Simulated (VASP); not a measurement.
Data:

```
AlSi63
1.0
   10.93707     0.00000     0.00000
    0.00000    10.93707     0.00000
    0.00000     0.00000    10.93707
Si Al
63 1
Direct
  0.50000   0.00000   0.00000
  0.62500   0.12500   0.12500
  0.75000   0.25000   0.00000
  0.87500   0.37500   0.12500
  0.75000   0.00000   0.25000
  0.87500   0.12500   0.37500
  0.00000   0.00000   0.00000
  0.12500   0.12500   0.12500
  0.25000   0.25000   0.00000
  0.37500   0.37500   0.12500
  0.50000   0.50000   0.00000
  0.62500   0.62500   0.12500
  0.75000   0.75000   0.00000
  0.87500   0.87500   0.12500
  0.25000   0.00000   0.25000
  0.37500   0.12500   0.37500
  0.50000   0.25000   0.25000
  0.62543   0.37930   0.37866
  0.75000   0.50000   0.25000
  0.87500   0.62500   0.37500
  0.50000   0.00000   0.50000
  0.62500   0.12500   0.62500
  0.75000   0.25000   0.50000
  0.87500   0.37500   0.62500
  0.75000   0.00000   0.75000
  0.87500   0.12500   0.87500
  0.00000   0.50000   0.00000
  0.12500   0.62500   0.12500
  0.25000   0.75000   0.00000
  0.37500   0.87500   0.12500
  0.00000   0.25000   0.25000
  0.12500   0.37500   0.37500
  0.25000   0.50000   0.25000
  0.37597   0.62676   0.37537
  0.50000   0.75000   0.25000
  0.62500   0.87500   0.37500
  0.00000   0.00000   0.50000
  0.12500   0.12500   0.62500
  0.25000   0.25000   0.50000
  0.37612   0.37931   0.62652
  0.62281   0.62123   0.62660
  0.75000   0.75000   0.50000
  0.87500   0.87500   0.62500
  0.25000   0.00000   0.75000
  0.37500   0.12500   0.87500
  0.50000   0.25000   0.75000
  0.62500   0.37500   0.87500
  0.75000   0.50000   0.75000
  0.87500   0.62500   0.87500
  0.00000   0.75000   0.25000
  0.12500   0.87500   0.37500
  0.00000   0.50000   0.50000
  0.12500   0.62500   0.62500
  0.25000   0.75000   0.50000
  0.37500   0.87500   0.62500
  0.00000   0.25000   0.75000
  0.12500   0.37500   0.87500
  0.25000   0.50000   0.75000
  0.37500   0.62500   0.87500
  0.50000   0.75000   0.75000
  0.62500   0.87500   0.87500
  0.00000   0.75000   0.75000
  0.12500   0.87500   0.87500
  0.49951   0.49746   0.50355
```
Cell charge +1.

The numbers are results of PBE GGA, VASP's PBE PAW potentials (set 64) (plane waves; VASP), not measurements. Numerical set-up: PREC = Normal, LREAL = Auto, ISYM = 0, NELECT = 254.0, EDIFF = 1E-5, 400 eV cut-off, 1×1×1 Γ-centred mesh, Gaussian smearing of 0.050 eV, potentials Si Al.

The cell is charged, with a uniform compensating background. The supercell is sampled at Γ alone, which is coarse: total energies, pressure and levels can be off, energies of defects by several tenths of an eV.

**Question.** The ions are relaxed. Predict the relaxed structure.

**Answer.** 
```
AlSi63
1.0
   10.93707     0.00000     0.00000
    0.00000    10.93707     0.00000
    0.00000     0.00000    10.93707
Si Al
63 1
Direct
  0.49904   0.99937   0.99959
  0.62584   0.12484   0.12504
  0.74963   0.24970   0.99964
  0.87644   0.37561   0.12508
  0.74965   0.99952   0.24987
  0.87660   0.12486   0.37570
  0.99954   0.99946   0.99956
  0.12565   0.12570   0.12570
  0.24971   0.24976   0.00001
  0.37599   0.37565   0.12615
  0.49972   0.49955   0.99955
  0.62519   0.62508   0.12592
  0.74922   0.74931   0.99991
  0.87549   0.87555   0.12571
  0.24976   0.00016   0.24988
  0.37594   0.12625   0.37598
  0.50051   0.24868   0.24876
  0.62974   0.37288   0.37292
  0.75054   0.49825   0.24832
  0.87526   0.62505   0.37541
  0.49965   0.99945   0.49969
  0.62502   0.12603   0.62508
  0.75058   0.24817   0.49811
  0.87525   0.37519   0.62509
  0.74909   0.00006   0.74925
  0.87551   0.12562   0.87560
  0.99919   0.49915   0.99967
  0.12495   0.62582   0.12522
  0.24973   0.74970   0.99970
  0.37562   0.87669   0.12511
  0.99990   0.24972   0.24975
  0.12608   0.37566   0.37592
  0.24878   0.50024   0.24878
  0.37269   0.63006   0.37289
  0.49830   0.75062   0.24817
  0.62516   0.87526   0.37536
  0.99917   0.99929   0.49913
  0.12470   0.12477   0.62585
  0.24853   0.24857   0.50052
  0.37234   0.37273   0.63018
  0.63002   0.63035   0.63038
  0.75010   0.75011   0.49977
  0.87619   0.87642   0.62615
  0.24974   0.99957   0.74969
  0.37562   0.12480   0.87680
  0.49804   0.24806   0.75072
  0.62512   0.37510   0.87533
  0.75002   0.49969   0.75009
  0.87640   0.62603   0.87647
  0.99941   0.74968   0.24994
  0.12480   0.87676   0.37571
  0.99951   0.49956   0.49969
  0.12582   0.62509   0.62521
  0.24797   0.75078   0.49833
  0.37524   0.87535   0.62523
  0.99946   0.24979   0.74973
  0.12461   0.37564   0.87692
  0.24787   0.49832   0.75100
  0.37519   0.62511   0.87554
  0.49962   0.75026   0.75042
  0.62605   0.87658   0.87656
  0.99979   0.74928   0.74922
  0.12564   0.87550   0.87552
  0.49790   0.49820   0.49853
```
Cell charge +1.

**Question.** How much energy does the relaxation gain?

**Answer.** The energy (σ→0) changes by -4.8 meV/atom, in 12 ionic steps.

The cell is a supercell with a defect, built from Si (diamond): Al_Si, charge +1. Al is an acceptor in silicon, so this charge puts two holes at the top of the valence band rather than in a deep defect level. One Al–Si bond ends longer than the other three. This distortion may owe much to the small cell and to sampling the holes at Γ alone, and by symmetry any of the four bonds could be the long one. The run is not spin-polarised, so no state with unpaired spins was tried.
